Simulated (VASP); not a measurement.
# LaSb (P6_3/mmc) in VASP: notebook

The runs below take LaSb through single point, with HSE06, r2SCAN+D4.

Program: VASP 6.6.1. These are calculated values, not measurements. Logs are shortened: lines on timing, memory, paths and dates and some standing lists are left out, and cuts for length are marked.

## Step 1: The cell of the first run

The structure is hexagonal, space group P6_3/mmc (No. 194). The conventional cell has a = 5.555 Å, b = 5.555 Å, c = 6.501 Å, α = 90.00°, β = 90.00°, γ = 120.00°. La (site symmetry -6m2) has 5 Sb at 3.21 to 3.25 Å within 4.2 Å. Within 4.2 Å of Sb (site symmetry -6m2) lie 5 La at 3.21 to 3.25 Å.

## Step 2: Single point, HSE06

POSCAR

```
LaSb
1.0
    5.5549876350      0.0000000000      0.0000000000
   -2.7774938175      4.8107604096      0.0000000000
    0.0000000000      0.0000000000      6.5013663283
La Sb
2 2
Direct
    0.3333333333      0.6666666667      0.2500000000
    0.6666666667      0.3333333333      0.7500000000
    0.6666666667      0.3333333333      0.2500000000
    0.3333333333      0.6666666667      0.7500000000
```

INCAR.step1

```
SYSTEM = LaSb
PREC = Accurate
ENCUT = 400
EDIFF = 1E-5
ISMEAR = -1
SIGMA = 0.02
LREAL = .FALSE.
LASPH = .TRUE.
NELM = 200
ALGO = Normal
ISIF = 2
LWAVE = .TRUE.
LCHARG = .FALSE.
NBANDS = 34
GGA = PE
GGA_COMPAT = .FALSE.
LMAXMIX = 6
```

INCAR.step2

```
SYSTEM = LaSb
PREC = Accurate
ENCUT = 400
EDIFF = 1E-6
ISMEAR = -1
SIGMA = 0.02
LREAL = .FALSE.
LASPH = .TRUE.
NELM = 200
ALGO = Normal
ISIF = 2
LWAVE = .FALSE.
LCHARG = .FALSE.
GGA = PE
LHFCALC = .TRUE.
HFSCREEN = 0.2079
PRECFOCK = Normal
NBANDS = 34
ISTART = 1
GGA_COMPAT = .FALSE.
LMAXMIX = 6
```

KPOINTS

```
regular mesh
0
G
  3 3 2
  0 0 0
```

Potentials or basis: VASP PAW PBE potentials, release 64 (La, Sb_d_GW).

Started as:

```console
cat potpaw_PBE.64/La/POTCAR potpaw_PBE.64/Sb_d_GW/POTCAR > POTCAR
cp INCAR.step1 INCAR
mpirun -np 1 vasp_std > vasp.out
cp INCAR.step2 INCAR
mpirun -np 1 vasp_std > vasp.out
```

OUTCAR:

```text
SYSTEM = LaSb
   PREC = Accurate
   ENCUT = 400
   EDIFF = 1E-6
   ISMEAR = -1
   LREAL = .FALSE.
   LASPH = .TRUE.
   NELM = 200
   ISIF = 2
   GGA = PE
   LHFCALC = .TRUE.
   HFSCREEN = 0.2079
   PRECFOCK = Normal
   ISTART = 1

 ion  position               nearest neighbor table
   1  0.333  0.667  0.250-   3 3.21   3 3.21   3 3.21   4 3.25   4 3.25
   2  0.667  0.333  0.750-   4 3.21   4 3.21   4 3.21   3 3.25   3 3.25
   3  0.667  0.333  0.250-   1 3.21   1 3.21   1 3.21   2 3.25   2 3.25
   4  0.333  0.667  0.750-   2 3.21   2 3.21   2 3.21   1 3.25   1 3.25

  LATTYP: Found a hexagonal cell.
 ALAT       =     5.5549876350
 C/A-ratio  =     1.1703655805

  Lattice vectors:

 A1 = (   5.5549876350,   0.0000000000,   0.0000000000)
 A2 = (  -2.7774938175,   4.8107604096,   0.0000000000)
 A3 = (   0.0000000000,   0.0000000000,   6.5013663283)

Analysis of symmetry for initial positions (statically):
=====================================================================
 Subroutine PRICEL returns:
 Original cell was already a primitive cell.

 Routine SETGRP: Setting up the symmetry group for a
 hexagonal supercell.

 Subroutine GETGRP returns: Found 24 space group operations
 (whereof 12 operations were pure point group operations)
 out of a pool of 24 trial point group operations.

The static configuration has the point symmetry D_3d.
 The point group associated with its full space group is D_6h.

Analysis of symmetry for dynamics (positions and initial velocities):
=====================================================================
 Subroutine PRICEL returns:
 Original cell was already a primitive cell.

 Routine SETGRP: Setting up the symmetry group for a
 hexagonal supercell.

 Subroutine GETGRP returns: Found 24 space group operations
 (whereof 12 operations were pure point group operations)
 out of a pool of 24 trial point group operations.

The dynamic configuration has the point symmetry D_3d.
 The point group associated with its full space group is D_6h.

 Subroutine INISYM returns: Found 24 space group operations
 (whereof 12 operations are pure point group operations),
 and found     1 'primitive' translations

----------------------------------------------------------------------------------------

                                     Primitive cell

  volume of cell :     173.7407

  direct lattice vectors                    reciprocal lattice vectors
     5.554987635  0.000000000  0.000000000     0.180018403  0.103933673  0.000000000
    -2.777493817  4.810760410  0.000000000     0.000000000  0.207867346  0.000000000
     0.000000000  0.000000000  6.501366328     0.000000000  0.000000000  0.153813822

  length of vectors
     5.554987635  5.554987635  6.501366328     0.207867346  0.207867346  0.153813822

  position of ions in fractional coordinates (direct lattice)
     0.333333333  0.666666667  0.250000000
     0.666666667  0.333333333  0.750000000
     0.666666667  0.333333333  0.250000000
     0.333333333  0.666666667  0.750000000

  ion indices of the primitive-cell ions
   primitive index   ion index
                 1           1
                 2           2
                 3           3
                 4           4

----------------------------------------------------------------------------------------

 KPOINTS: regular mesh

Automatic generation of k-mesh.
 Grid dimensions read from file:
 generate k-points for:    3    3    2

 Generating k-lattice:

  Cartesian coordinates                     Fractional coordinates (reciprocal lattice)
     0.060006134  0.034644558  0.000000000     0.333333333  0.000000000  0.000000000
     0.000000000  0.069289115  0.000000000     0.000000000  0.333333333  0.000000000
     0.000000000  0.000000000  0.076906911     0.000000000  0.000000000  0.500000000

  Length of vectors
     0.069289115  0.069289115  0.076906911

  Shift w.r.t. Gamma in fractional coordinates (k-lattice)
     0.000000000  0.000000000  0.000000000

 Subroutine IBZKPT returns following result:
 ===========================================

 Found      6 irreducible k-points:

 Following reciprocal coordinates:
            Coordinates               Weight
  0.000000  0.000000  0.000000      1.000000
  0.333333  0.000000  0.000000      6.000000
  0.333333  0.333333  0.000000      2.000000
  0.000000  0.000000  0.500000      1.000000
  0.333333  0.000000  0.500000      6.000000
  0.333333  0.333333  0.500000      2.000000
   k-points           NKPTS =      6   k-points in BZ     NKDIM =     18   number of bands    NBANDS=     34
   number of dos      NEDOS =    301   number of ions     NIONS =      4
   total plane-waves  NPLWV =  54432
   dimension x,y,z NGX =    36 NGY =   36 NGZ =   42
   dimension x,y,z NGXF=    72 NGYF=   72 NGZF=   84
   ions per type =               2   2
   NGX,Y,Z   is equivalent  to a cutoff of  10.77, 10.77, 10.74 a.u.
   NGXF,Y,Z  is equivalent  to a cutoff of  21.55, 21.55, 21.48 a.u.
 SYSTEM =  LaSb
   PREC   = accura    normal or accurate (medium, high low for compatibility)
   ISTART =      1    job   : 0-new  1-cont  2-samecut
   ICHARG =      0    charge: 1-file 2-atom 10-const
   ISPIN  =      1    spin polarized calculation?
   LNONCOLLINEAR =      F non collinear calculations
   LSORBIT =      F    spin-orbit coupling
   LASPH  =      T    aspherical Exc in radial PAW
   ENCUT  =  400.0 eV  29.40 Ry    5.42 a.u.   9.06  9.06 10.60*2*pi/ulx,y,z
   NELM   =    200;   NELMIN=  2; NELMDL=  0     # of ELM steps
   EDIFF  = 0.1E-05   stopping-criterion for ELM
   LREAL  =      F    real-space projection
   EDIFFG = 0.1E-04   stopping-criterion for IOM
   NSW    =      0    number of steps for IOM
   IBRION =     -1    ionic relax: 0-MD 1-quasi-New 2-CG
   NFREE  =      0    steps in history (QN), initial steepest desc. (CG)
   ISIF   =      2    stress and relaxation
   ISYM   =      3    0-nonsym 1-usesym 2-fastsym
   POTIM  = 0.5000    time-step for ionic-motion
   TEBEG  =    0.0;   TEEND  =   0.0 temperature during run
   PSTRESS=    0.0 pullay stress
   NELECT =      52.0000    total number of electrons
   NUPDOWN=      -1.0000    fix difference up-down
   EMIN   =  10.00;   EMAX   =-10.00  energy-range for DOS
   EFERMI =   0.00;   METHOD = LEGACY
   ISMEAR =    -1;   SIGMA  =   0.02  broadening in eV -4-tet -1-fermi 0-gaus
   EFERMI_NEDOS =   21; number of points for ismear=-14 and -15
   IALGO  =     38    algorithm
   IMIX   =      1    mixing-type and parameters
     AMIX     =   0.40;   BMIX     =  1.00
     AMIX_MAG =   1.60;   BMIX_MAG =  1.00
  volume/ion in A,a.u.               =      43.44       293.11
  Fermi-wavevector in a.u.,A,eV,Ry     =   1.095071  2.069383 16.315830  1.199180
  Thomas-Fermi vector in A             =   2.231387
   LORBIT       =      0    0 simple, 1 ext, 2 COOP (PROOUT), +10 PAW based schemes
   GGA     = PE    functional components
   LHFCALC =     T    Hartree Fock is set to
   PRECFOCK=normal    Normal, Fast or Accurate (Low or Medium for compatibility)
   ENCUT4O =  -1.0   cutoff for four orbital integrals eV
   NKREDX  =     1    reduce k-point grid by
   NKREDY  =     1    reduce k-point grid by
   NKREDZ  =     1    reduce k-point grid by
   AEXX    =    0.2500 exact exchange contribution
   HFSCREEN=    0.2079 screening length (either q_TF or 0.3 A-1)
   HFSCREENC=   0.2079 screening length for correlation (either q_TF or 0.3 A-1)
   ENCUTFOCK=  -1.0 apply spherical cutoff to Coloumb kernel
   IVDW    =     0    specifies the selected vdW correction
   LEPSILON=     F    determine dielectric tensor
   LRPA    =     F    only Hartree local field effects (RPA)
 non-spin polarized calculation
  energy-cutoff  :      400.00
  volume of cell :      173.74
 maximum number of plane-waves:      3201
  NGX = 28; NGY = 28; NGZ = 32

 number of electron      52.0000052 magnetization

 Free energy of the ion-electron system (eV)
  ---------------------------------------------------
  ext. energy  EPLUGINS =         0.00000000
  ---------------------------------------------------
  free energy    TOTEN  =       -24.71058996 eV

  energy without entropy =      -24.70927173  energy(sigma->0) =      -24.70993085

 E-fermi :   4.1329     XC(G=0):  -6.9448

 val. band max:        4.0829571965   @ k =   0.0000   0.0000   0.0000
 cond. band min:       4.1974241911   @ k =   0.3333   0.3333   0.0000
 fundamental gap:      0.1144669946
 Fermi energy:         4.1328549760

 k-point     1 :       0.0000    0.0000    0.0000
  band No.  band energies     occupation
      1     -31.8796      2.00000
      2     -31.8606      2.00000
      3     -26.0563      2.00000
      4     -26.0489      2.00000
      5     -26.0383      2.00000
      6     -26.0383      2.00000
[... 26 lines left out ...]
     33       7.7316      0.00000
     34       7.7929      0.00000

 k-point     2 :       0.3333    0.0000    0.0000
  band No.  band energies     occupation
      1     -31.8748      2.00000
      2     -31.8639      2.00000
      3     -26.0563      2.00000
      4     -26.0525      2.00000
      5     -26.0383      2.00000
      6     -26.0376      2.00000
[... 26 lines left out ...]
     33       7.5765      0.00000
     34       7.7092      0.00000

 k-point     3 :       0.3333    0.3333    0.0000
  band No.  band energies     occupation
      1     -31.8689      2.00000
      2     -31.8689      2.00000
      3     -26.0551      2.00000
      4     -26.0551      2.00000
      5     -26.0383      2.00000
      6     -26.0372      2.00000
[... 26 lines left out ...]
     33       7.5374      0.00000
     34       7.6546      0.00000

 k-point     4 :       0.0000    0.0000    0.5000
  band No.  band energies     occupation
      1     -31.8693      2.00000
      2     -31.8693      2.00000
      3     -26.0563      2.00000
      4     -26.0563      2.00000
      5     -26.0384      2.00000
      6     -26.0384      2.00000
[... 26 lines left out ...]
     33       7.7913      0.00000
     34       7.8107      0.00000

 k-point     5 :       0.3333    0.0000    0.5000
  band No.  band energies     occupation
      1     -31.8684      2.00000
      2     -31.8684      2.00000
      3     -26.0577      2.00000
      4     -26.0577      2.00000
      5     -26.0380      2.00000
      6     -26.0380      2.00000
[... 26 lines left out ...]
     33       7.4744      0.00000
     34       7.6252      0.00000

 k-point     6 :       0.3333    0.3333    0.5000
  band No.  band energies     occupation
      1     -31.8680      2.00000
      2     -31.8680      2.00000
      3     -26.0583      2.00000
      4     -26.0583      2.00000
      5     -26.0378      2.00000
      6     -26.0378      2.00000
[... 26 lines left out ...]
     33       7.5724      0.00000
     34       7.6411      0.00000

------------------------ aborting loop because EDIFF is reached ----------------------------------------

  FORCE on cell =-STRESS in cart. coord.  units (eV):
  Direction    XX          YY          ZZ          XY          YZ          ZX
  --------------------------------------------------------------------------------------
  -------------------------------------------------------------------------------------
  Total       -0.6650263     -0.6650263      0.1667063      0.0000000     -0.0000000     -0.0000000
  in kB       -6.1326463     -6.1326463      1.5373084      0.0000000     -0.0000000     -0.0000000
  external PRESSURE =      -3.5759947 kB  Pullay stress =       0.0000000 kB

 VOLUME and BASIS-vectors are now :
 -----------------------------------------------------------------------------
  energy-cutoff  :      400.00
  volume of cell :      173.74
      direct lattice vectors                 reciprocal lattice vectors
     5.554987635  0.000000000  0.000000000     0.180018403  0.103933673  0.000000000
    -2.777493817  4.810760410  0.000000000     0.000000000  0.207867346  0.000000000
     0.000000000  0.000000000  6.501366328     0.000000000  0.000000000  0.153813822

 POSITION                                       TOTAL-FORCE (eV/Angst)
 -----------------------------------------------------------------------------------
     -0.00000      3.20717      1.62534         0.000000     -0.000000      0.000000
      2.77749      1.60359      4.87602        -0.000000      0.000000      0.000000
      2.77749      1.60359      1.62534         0.000000      0.000000     -0.000000
     -0.00000      3.20717      4.87602        -0.000000     -0.000000     -0.000000
 -----------------------------------------------------------------------------------
    total drift:                               -0.000023     -0.000021     -0.000005

  FREE ENERGIE OF THE ION-ELECTRON SYSTEM (eV)
  ---------------------------------------------------
  free  energy   TOTEN  =       -24.7105899613 eV

  energy  without entropy=      -24.7092717304  energy(sigma->0) =      -24.70993085
```

Run time: 32 min. Hardware: 1 thread of AMD EPYC 7R43 (Zen 3), shared host; peak memory 0.34 GiB.

What came out:

```
Free energy            : -24.7106 eV
Pressure               : -0.4 GPa
Band gap on the k mesh : 0.11 eV (least direct gap 0.64 eV)
```

Levels at points of the mesh, in eV from the valence-band top:
| k point | band 23 | band 24 | band 25 | band 26 | band 27 | band 28 | band 29 | band 30 |
| --- | --- | --- | --- | --- | --- | --- | --- | --- |
| (0.00, 0.00, 0.00) | -1.97 | -1.97 | -1.91 | 0.00 | 1.03 | 1.03 | 1.62 | 2.67 |
| (0.00, 0.00, 0.50) | -2.26 | -2.26 | -2.26 | -2.26 | 2.44 | 2.44 | 2.67 | 2.67 |

Caveat: the k points lie up to 0.48 Å⁻¹ apart; the PAW data sets were made with another functional, which shifts forces and pressure a little; spin-orbit coupling is left out, which moves the levels of the heavy elements. A k mesh can miss the band edges.

## Step 3: Single point, r2SCAN+D4

POSCAR is that of step 2.

INCAR.step1

```
PREC = Accurate
ENCUT = 550
ISMEAR = -1
SIGMA = 0.02
LREAL = False
LASPH = True
NELM = 200
NBANDS = 34
GGA = PE
ALGO = Normal
EDIFF = 1E-5
LWAVE = True
LCHARG = False
GGA_COMPAT = False
LMAXMIX = 6
```

INCAR.step2

```
PREC = Accurate
ENCUT = 550
EDIFF = 1E-6
ISMEAR = -1
SIGMA = 0.02
LREAL = False
LASPH = True
NELM = 200
ALGO = Normal
ISIF = 2
LWAVE = False
LCHARG = False
METAGGA = R2SCAN
LMIXTAU = True
IVDW = 13
VDW_S6 = 1.0
VDW_S8 = 0.6018749
VDW_A1 = 0.51559235
VDW_A2 = 5.77342911
NBANDS = 34
ISTART = 1
GGA_COMPAT = False
LMAXMIX = 6
```

KPOINTS

```
regular mesh
0
Gamma
  6 6 4
```

Potentials or basis: VASP PAW PBE potentials, release 64 (La, Sb_d_GW).

Started as:

```console
cat potpaw_PBE.64/La/POTCAR potpaw_PBE.64/Sb_d_GW/POTCAR > POTCAR
cp INCAR.step1 INCAR
mpirun -np 1 vasp_std > vasp.out
cp INCAR.step2 INCAR
mpirun -np 1 vasp_std > vasp.out
```

It took 7.8 min on 1 thread of Intel Xeon 6975P-C (Granite Rapids), shared host; peak memory 0.42 GiB.

The run converged. Its results:

| Quantity | Value |
| --- | --- |
| Free energy | -116.4611 eV |
| Pressure | -0.5 GPa |
| Band gap on the k mesh | 0.17 eV (least direct gap 0.56 eV) |
| Dispersion energy per atom | -0.102 eV |

Levels at points of the mesh, in eV from the valence-band top:
| k point | band 23 | band 24 | band 25 | band 26 | band 27 | band 28 | band 29 | band 30 |
| --- | --- | --- | --- | --- | --- | --- | --- | --- |
| (0.00, 0.00, 0.00) | -1.70 | -1.70 | -1.48 | 0.00 | 1.00 | 1.00 | 1.44 | 1.97 |
| (0.50, 0.00, 0.00) | -1.34 | -1.27 | -1.09 | -0.66 | 0.62 | 1.23 | 1.39 | 1.90 |
| (0.00, 0.00, 0.50) | -1.93 | -1.93 | -1.93 | -1.93 | 1.82 | 1.82 | 1.90 | 1.90 |
| (0.50, 0.00, 0.50) | -1.61 | -1.61 | -1.30 | -1.30 | 1.54 | 1.54 | 1.88 | 1.88 |

Caveat: semilocal functionals underestimate gaps, and a narrow one can read as zero; the PAW data sets were made with another functional, which shifts forces and pressure a little; spin-orbit coupling is left out, which moves the levels of the heavy elements. A k mesh can miss the band edges.
